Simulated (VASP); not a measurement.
Calculation: PBE GGA, VASP's PBE PAW potentials (set 64) (plane waves; VASP).

VASP ran on this input.

POSCAR:
```
Re16N
1
    5.5447392891     0.0000000000     0.0000000000
    2.7723696446     4.8018848518     0.0000000000
    0.0000000000     0.0000000000    20.8103891829
Re N
16 1
Direct
  0.8331912161   0.3336165679   0.3430163260
  0.3333330000   0.3333330000   0.3420494793
  0.8331912161   0.8331912161   0.3430163260
  0.3336165679   0.8331912161   0.3430163260
  0.0000000000   0.0000000000   0.4416975861
  0.4996676487   0.0006647026   0.4443248695
  0.0006647026   0.4996676487   0.4443248695
  0.4996676487   0.4996676487   0.4443248695
  0.8366970444   0.3266049111   0.5559447846
  0.3333330000   0.3333330000   0.5538957645
  0.8366970444   0.8366970444   0.5559447846
  0.3266049111   0.8366970444   0.5559447846
  0.0000000000   0.0000000000   0.6786930527
  0.5015024416   0.9969951168   0.6538281655
  0.9969951168   0.5015024416   0.6538281655
  0.5015024416   0.5015024416   0.6538281655
  0.0000000000   0.0000000000   0.7612926805
```

### INCAR
```
! general
SYSTEM  = Re16N
PREC    = Normal
ENCUT   = 400
LREAL   = .FALSE.
LASPH   = .TRUE.

! electronic loop
EDIFF   = 1E-6
NELM    = 100
NELMIN  = 4
ALGO    = Normal
LMAXMIX = 6

! smearing
ISMEAR  = 1
SIGMA   = 0.1

! functional
GGA     = PE

! output
LWAVE   = .FALSE.
LCHARG  = .FALSE.
LORBIT  = 11
LVHAR   = .TRUE.

! other
LDIPOL  = .TRUE.
IDIPOL  = 3
DIPOL   = 0.5 0.5 0.5
```

### KPOINTS
```
kpoints
0
gamma
  6 6 1
```

POTCAR, in this order: Re N (PBE.64 set). Program: vasp_std. Read from the step before: WAVECAR.

The resulting files:

**OUTCAR**
```
 ion  position               nearest neighbor table
   1  0.833  0.334  0.343-   5 2.60   8 2.65   7 2.65   4 2.77   3 2.77   2 2.77   2 2.77   4 2.77
                             3 2.77
   2  0.333  0.333  0.342-   6 2.66   7 2.66   8 2.66   4 2.77   3 2.77   3 2.77   4 2.77   1 2.77
                             1 2.77
   3  0.833  0.833  0.343-   5 2.60   7 2.65   6 2.65   1 2.77   4 2.77   2 2.77   2 2.77   1 2.77
                             4 2.77
   4  0.334  0.833  0.343-   5 2.60   8 2.65   6 2.65   1 2.77   3 2.77   2 2.77   2 2.77   1 2.77
                             3 2.77
   5  0.000  0.000  0.442-   1 2.60   4 2.60   3 2.60   8 2.77   7 2.77   8 2.77   7 2.77   6 2.77
                             6 2.77   9 2.85  12 2.85  11 2.85
   6  0.500  0.001  0.444-   3 2.65   4 2.65   2 2.66   7 2.77   8 2.77   5 2.77   5 2.77   7 2.78
                             8 2.78  10 2.78  11 2.83  12 2.83
   7  0.001  0.500  0.444-   3 2.65   1 2.65   2 2.66   6 2.77   8 2.77   5 2.77   5 2.77   6 2.78
                             8 2.78  10 2.78  11 2.83   9 2.83
   8  0.500  0.500  0.444-   4 2.65   1 2.65   2 2.66   6 2.77   7 2.77   5 2.77   5 2.77   6 2.78
                             7 2.78  10 2.78  12 2.83   9 2.83
   9  0.837  0.327  0.556-  16 2.60  15 2.60  12 2.72  11 2.72  10 2.77  10 2.77  12 2.83  11 2.83
                             8 2.83   7 2.83   5 2.85  13 3.00
  10  0.333  0.333  0.554-  14 2.63  15 2.63  16 2.63  12 2.77  11 2.77  11 2.77  12 2.77   9 2.77
                             9 2.77   6 2.78   7 2.78   8 2.78
  11  0.837  0.837  0.556-  15 2.60  14 2.60   9 2.72  12 2.72  10 2.77  10 2.77   9 2.83  12 2.83
                             7 2.83   6 2.83   5 2.85  13 3.00
  12  0.327  0.837  0.556-  16 2.60  14 2.60   9 2.72  11 2.72  10 2.77  10 2.77   9 2.83  11 2.83
                             8 2.83   6 2.83   5 2.85  13 3.00
  13  0.000  0.000  0.679-  17 1.72  16 2.82  15 2.82  16 2.82  15 2.82  14 2.82  14 2.82   9 3.00
                            12 3.00  11 3.00
  14  0.502  0.997  0.654-  11 2.60  12 2.60  10 2.63  15 2.75  16 2.75  15 2.80  16 2.80  13 2.82
                            13 2.82
  15  0.997  0.502  0.654-  11 2.60   9 2.60  10 2.63  14 2.75  16 2.75  14 2.80  16 2.80  13 2.82
                            13 2.82
  16  0.502  0.502  0.654-  12 2.60   9 2.60  10 2.63  14 2.75  15 2.75  14 2.80  15 2.80  13 2.82
                            13 2.82
  17  0.000  0.000  0.761-  13 1.72
  LATTYP: Found a hexagonal cell.
 ALAT       =     5.5447390900
 C/A-ratio  =     3.7531773534
 Subroutine PRICEL returns:
 Original cell was already a primitive cell.
 Subroutine GETGRP returns: Found  6 space group operations
...
```

OSZICAR:
```
       N       E                     dE             d eps       ncg     rms          rms(c)
DAV:   1    -0.198340411365E+03   -0.19834E+03   -0.49544E-01  1928   0.938E+00    0.173E+00
DAV:   2    -0.200730819559E+03   -0.23904E+01   -0.13304E+01  1944   0.470E+01    0.769E+00
DAV:   3    -0.198366216841E+03    0.23646E+01   -0.11228E+01  1920   0.464E+01    0.283E+00
DAV:   4    -0.198194618083E+03    0.17160E+00   -0.14627E+00  1912   0.144E+01    0.153E+00
DAV:   5    -0.198215980026E+03   -0.21362E-01   -0.35752E-01  1896   0.464E+00    0.672E-01
DAV:   6    -0.198220314822E+03   -0.43348E-02   -0.63348E-02  1928   0.117E+00    0.353E-01
DAV:   7    -0.198221207572E+03   -0.89275E-03   -0.15110E-02  1872   0.687E-01    0.226E-01
DAV:   8    -0.198220744122E+03    0.46345E-03   -0.33676E-03  1880   0.470E-01    0.199E-01
DAV:   9    -0.198220810670E+03   -0.66548E-04   -0.11218E-03  1920   0.185E-01    0.183E-01
DAV:  10    -0.198220796800E+03    0.13871E-04   -0.29297E-04  1864   0.540E-02    0.179E-01
DAV:  11    -0.198220669336E+03    0.12746E-03   -0.13407E-04  1624   0.125E-01    0.167E-01
DAV:  12    -0.198220581858E+03    0.87478E-04   -0.17427E-03  1912   0.512E-01    0.165E-01
DAV:  13    -0.198220561193E+03    0.20665E-04   -0.42283E-04  1848   0.199E-01    0.146E-01
DAV:  14    -0.198220557868E+03    0.33246E-05   -0.57354E-05  1760   0.899E-02    0.115E-01
DAV:  15    -0.198220533224E+03    0.24645E-04   -0.75871E-06   984   0.365E-02    0.119E-01
DAV:  16    -0.198220507744E+03    0.25480E-04   -0.81226E-06   880   0.250E-02    0.110E-01
DAV:  17    -0.198220508217E+03   -0.47345E-06   -0.37443E-06   848   0.331E-02
   1 F= -.19822051E+03 E0= -.19822360E+03  d E =0.928419E-02
```

OUTCAR:
```
------------------------ aborting loop because EDIFF is reached ----------------------------------------
  FORCE on cell =-STRESS in cart. coord.  units (eV):
  Direction    XX          YY          ZZ          XY          YZ          ZX
  --------------------------------------------------------------------------------------
  Total       -8.9495761     -8.9495752      0.5930733     -0.0000000      0.0000000      0.0000000
  in kB      -25.8785521    -25.8785496      1.7149280     -0.0000000      0.0000000      0.0000000
  external PRESSURE =     -16.6807245 kB  Pullay stress =       0.0000000 kB
  volume of cell :      554.08
      direct lattice vectors                 reciprocal lattice vectors
     5.544739289  0.000000000  0.000000000     0.180351131 -0.104125779  0.000000000
     2.772369645  4.801884852  0.000000000     0.000000000  0.208251558  0.000000000
     0.000000000  0.000000000 20.810389183     0.000000000  0.000000000  0.048052922
 POSITION                                       TOTAL-FORCE (eV/Angst)
 -----------------------------------------------------------------------------------
      5.54474      1.60199      7.13830         0.000000      0.021577     -0.025585
      2.77237      1.60063      7.11818         0.000000      0.000000      0.148172
      6.92974      4.00089      7.13830        -0.018686     -0.010788     -0.025585
      4.15973      4.00089      7.13830         0.018686     -0.010788     -0.025585
      0.00000      0.00000      9.19190         0.000000      0.000000     -0.079063
      2.77237      0.00319      9.24657        -0.000000     -0.032424     -0.119746
      1.38895      2.39935      9.24657        -0.028080      0.016212     -0.119746
      4.15579      2.39935      9.24657         0.028080      0.016212     -0.119746
      5.54474      1.56832     11.56943         0.000000      0.067030     -0.081988
      2.77237      1.60063     11.52679         0.000000      0.000000      0.219785
      6.95890      4.01772     11.56943        -0.058049     -0.033515     -0.081988
      4.13057      4.01772     11.56943         0.058049     -0.033515     -0.081988
      0.00000      0.00000     14.12387         0.000000      0.000000      0.340868
      5.54474      4.78746     13.60642         0.000000      0.119396      0.033162
      6.91843      2.40816     13.60642         0.103400     -0.059698      0.033162
      4.17105      2.40816     13.60642        -0.103400     -0.059698      0.033162
      0.00000      0.00000     15.84280         0.000000      0.000000     -0.047290
 -----------------------------------------------------------------------------------
    total drift:                                0.000729      0.000421     -0.008998
  FREE ENERGIE OF THE ION-ELECTRON SYSTEM (eV)
  ---------------------------------------------------
  free  energy   TOTEN  =      -198.2205082174 eV

  energy  without entropy=     -198.2297924056  energy(sigma->0) =     -198.22360295

 total charge

# of ion       s       p       d       tot
------------------------------------------
    1        0.633   0.530   4.820   5.983
    2        0.625   0.528   4.791   5.944
    3        0.633   0.530   4.820   5.983
    4        0.633   0.530   4.820   5.983
    5        0.628   0.686   4.857   6.171
    6        0.621   0.681   4.850   6.152
    7        0.621   0.681   4.850   6.152
    8        0.621   0.681   4.850   6.152
    9        0.621   0.658   4.818   6.096
   10        0.633   0.706   4.837   6.175
   11        0.621   0.658   4.818   6.096
   12        0.621   0.658   4.818   6.096
   13        0.675   0.703   4.958   6.335
   14        0.633   0.530   4.838   6.001
   15        0.633   0.530   4.838   6.001
   16        0.633   0.530   4.838   6.001
   17        1.356   2.169   0.000   3.525
--------------------------------------------------
tot         11.438  11.989  77.419 100.847
```
(Selected blocks of OUTCAR.)

The run did not end as a converged relaxation.  At this cut-off the stress carries a Pulay error, which pulls relaxed volumes low.

The cell is a thin slab with vacuum, built from Re (hcp): (001) face, N adsorbed.
